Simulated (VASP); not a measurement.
```
CELL_PARAMETERS angstrom
      0.00000     2.31691     2.22100
      2.25079     0.00000     2.22100
      2.25079     2.31691     0.00000
ATOMIC_POSITIONS crystal
  Hf 0.00000 0.00000 0.00000
  N  0.47828 0.52172 0.52172
```

The base run (VASP): PBE GGA, plane waves, VASP's PBE PAW potentials (set 64). Run with 520 eV cut-off, 13×13×13 Γ-centred mesh, first-order Methfessel-Paxton smearing of 0.10 eV, potentials Hf_pv N.

The base run took about 40 core-seconds. Costs are core time on shared hosts, one run each; read them as rough ratios.

Pressures at a finite cut-off hold a Pulay part. For the base run's potentials, the row at 800 eV shows how little it changes from 520 eV. The harder N_h needs a higher cut-off and was run at 800 eV only, so its pressure may still hold a sizeable Pulay part.

```tsv
setting	cost over the base run	electronic steps	bands	pressure (GPa)
POTCAR Hf N (PBE.64 set)	within a factor of 2	12	8	3.89
base run	reference	13	11	3.92
POTCAR Hf_pv N_s (PBE.64 set)	within a factor of 2	13	11	3.91
POTCAR Hf_sv N (PBE.64 set)	within a factor of 2	13	12	4.65
ENCUT = 800	within a factor of 2	13	11	3.95
ENCUT = 800, POTCAR Hf_pv N_h (PBE.64 set)	about 2 times	13	11	[?]
```

**Question.** Fill in the missing entry.

**Answer.** 
- ENCUT = 800, POTCAR Hf_pv N_h (PBE.64 set), pressure (GPa): 2.77

Left out are runs that failed, have no time on record or changed the cell.

The compound is HfN in the rock salt structure. The cell was not relaxed at this level, it is distorted from the ideal structure.
